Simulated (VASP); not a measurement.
These are PBE GGA with D3 dispersion (zero damping), VASP's PBE PAW potentials (set 64) (plane waves; VASP 6.6.1) values and carry that method's errors.

Input for VASP

### INCAR
```
# general
SYSTEM  =  Be2C
PREC    =  Accurate
ENCUT   =  520   # plane-wave cut-off (eV)
LREAL   =  .FALSE.
LASPH   =  .TRUE.   # aspherical one-centre terms

# electronic loop
EDIFF   =  1E-7
NELM    =  100   # most electronic steps
ALGO    =  Normal

# smearing
ISMEAR  =  0   # Gaussian
SIGMA   =  0.05   # width (eV)

# functional
GGA     =  PE
IVDW    =  11

# ions
ISIF    =  2   # forces and stress, cell fixed

# output
LWAVE   =  .FALSE.
LCHARG  =  .FALSE.
```

**POSCAR**
```
Be2C
1
    0.0000000000     2.1047195492     2.1047195492
    2.1047195492     0.0000000000     2.1047195492
    2.1047195492     2.1047195492     0.0000000000
Be C
2 1
Direct
  0.2500000000   0.2500000000   0.2500000000
  0.7500000000   0.7500000000   0.7500000000
  0.0000000000   0.0000000000   0.0000000000
```

File KPOINTS:
```
Automatic mesh
0
Gamma
9 9 9
0 0 0
```

POTCAR, in this order: Be C (PBE.64 set). Program: vasp_std.

Problem. What will the output report for the number of irreducible k-points (NKPTS), largest plane-wave count, number of space-group operations, FFT grid (NGX, NGY, NGZ)?

Solution. 
The number of irreducible k-points (NKPTS) is 35 and the largest plane-wave count is 531. The number of space-group operations is 48. The FFT grid (NGX, NGY, NGZ) is 24 × 24 × 24.

The compound is Be2C in the antifluorite structure. This cell is one point of a volume scan, at 0.94 of the reference volume.
